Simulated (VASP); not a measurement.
Here is the system:

```
CELL_PARAMETERS angstrom
      2.96561     0.00000     0.00000
      0.00000     2.94785     0.00000
      0.00000     0.00000     2.91001
ATOMIC_POSITIONS crystal
  Al 0.50000 0.50000 0.50000
  Ni 0.00948 0.00000 0.00000
```

Method: PBE GGA, VASP's PBE PAW potentials (set 64) (plane waves; VASP). Settings: 400 eV cut-off, 11×11×11 Γ-centred mesh, first-order Methfessel-Paxton smearing of 0.10 eV, potentials Al Ni.

**Question.** Predict the energy per atom (σ→0), pressure, largest force, band gap (on the k-mesh) with the smallest direct gap where there is one.

**Answer.** 
```
Property                                                    Result
------------------------  ----------------------------------------
band gap (on the k-mesh)  none (metal, semimetal or under 0.01 eV)
energy per atom (σ→0)                               -5.253 eV/atom
pressure                                                -70.3 kbar
largest force                                           0.131 eV/Å
```

Total energies compare only between runs with the same potentials, cut-off and functional.

The compound is NiAl in the CsCl type structure. The cell was not relaxed at this level, atoms are displaced from their ideal sites. The run is not spin-polarised, so no magnetic state was tried. The electron count is odd and the run is not spin-polarised, which forces a metal.
